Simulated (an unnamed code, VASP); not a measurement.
## HgBr2 in VASP and in the unnamed code

```xyz
3
Lattice="1.9383 1.1191 6.3568 -1.9383 1.1191 6.3568 0.0000 -2.2381 6.3568" Properties=species:S:1:pos:R:3 pbc="T T T"
Hg    0.0000    0.0000    0.0001
Br    0.0000    0.0000    8.1047
Br    0.0000    0.0000    4.6089
```

Change from the starting cell: uniaxial_z strain -4.2%.

Alike in both runs: task single point; functional PBE; k mesh 8 × 8 × 8; occupations fermi-dirac, width 0.02 eV; no spin polarisation.

|  | VASP | unnamed code |
| --- | --- | --- |
| version | VASP 6.6.1 | unnamed code |
| potentials or method | VASP PAW PBE potentials, release 64 (Hg, Br) | plane waves, PAW |
| plane-wave cutoff (eV) | 520 | 420 |
| valence electrons in the cell | 26 | 34 |

|  | VASP | unnamed code | unnamed code less VASP |
| --- | --- | --- | --- |
| gap on the k mesh at the Fermi level (eV) | 1.01 | 1.01 | +0.007 |
| pressure (GPa) | 3.6 | 3.4 | -0.19 |
| traceless stress, the component that is largest in VASP (GPa) | 0.50 | 0.49 | -0.005 |
| rms of the force components (eV/Å) | 0.069 | 0.051 | -0.0179 |

Atom by atom the forces differ by 0.018 eV/Å (rms over components). VASP's potentials hold 26 valence electrons a cell and the unnamed code's 34, so a difference there can come from the potentials and not from the codes.

Spin-orbit coupling is off throughout.

How long it took:

- unnamed code: 4.3 s of wall time on 4 threads of an Intel Xeon Platinum 8488C (Sapphire Rapids), started by `dft run input.yaml --threads 4 --pin off --max-ram 3686MiB --backend cpu --events-out ev --progress --plain --runs-dir out`.

Each time is that of a single run on a shared host, so it is rough. A time includes anything else that the run computed. The unnamed code was a development build.
